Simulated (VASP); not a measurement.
Wanted: the native input for a VASP 6.6.1 run.

```yaml
Task: single point
Functional: PBEsol
Potentials_or_basis: VASP PAW PBE potentials, release 64 (Pt, Ge_d, Ca_sv, Os)
Cutoff: 520 eV
k_mesh: 3 × 3 × 2
Occupations: methfessel-paxton, width 0.15 eV
Spin: no spin polarisation
Dipole_correction: no
Further_INCAR_settings: ALGO = Normal; EDIFF = 1e-06; NBANDS = 64
```

The structure of Ca3Ge2OsPt4 (a cell with a defect) lies in POSCAR:

```
Ca3Ge2OsPt4
1.0
    4.6156850000      2.7178330000     -0.0279210000
    4.6424770000     -2.7635680000      0.0167870000
    1.6075380000      0.0534150000     -7.3868140000
Pt Ge Ca Os
4 2 3 1
Direct
    0.2420491362      0.0091636868      0.9982278662
    0.0115422970      0.7394622922      0.5068668415
    0.7474499359      0.9900360917      0.0029385045
    0.0129222509      0.2496551518      0.4845917548
    0.1119755157      0.8909215593      0.7436405508
    0.8501424636      0.1504371866      0.2579453823
    0.5071542710      0.2067444816      0.6593058070
    0.7743442581      0.5376663738      0.8401798582
    0.2202381966      0.4753527286      0.1592427365
    0.4937078626      0.8042768752      0.3468372940
```

The cell was built by a generator and needn't be a form met in nature.

One way to write it, as run:

INCAR

```
SYSTEM = Ca3Ge2OsPt4
PREC     = Accurate       ! precision mode
ENCUT    = 520            ! plane-wave cutoff, eV
EDIFF    = 1E-6           ! SCF threshold, eV
ISMEAR   = 1              ! smearing method
SIGMA    = 0.15           ! smearing width, eV
LREAL    = .False.        ! projectors in reciprocal space
LASPH    = .True.         ! aspherical terms in the spheres
NELM     = 100            ! most SCF steps
ALGO     = Normal         ! electronic algorithm
ISIF     = 2              ! what is computed and relaxed
LWAVE    = .False.        ! write WAVECAR
LCHARG   = .False.        ! write CHGCAR
GGA      = PS             ! functional
NBANDS   = 64             ! bands
```

KPOINTS

```
Automatic mesh
0
Gamma
  3 3 2
  0 0 0
```

Potentials or basis: VASP PAW PBE potentials, release 64 (Pt, Ge_d, Ca_sv, Os).

The run is started by

```sh
$ cat potpaw_PBE.64/Pt/POTCAR potpaw_PBE.64/Ge_d/POTCAR potpaw_PBE.64/Ca_sv/POTCAR potpaw_PBE.64/Os/POTCAR > POTCAR
$ mpirun -np 1 vasp_std > vasp.out
```

It gave:

The pressure is 3.6 GPa and the largest force is 2.467 eV/Å. The band gap on the k mesh is none (metal or under the smearing width).

Caveat: the k mesh is coarse (spacing up to 0.45 Å⁻¹), so the values aren't converged; the PAW data sets were made with another functional, which shifts forces and pressure a little.

It took 2 min on 1 thread of Intel(R) Xeon(R) Platinum 8488C (Sapphire Rapids) (shared host), peak memory 0.35 GiB.
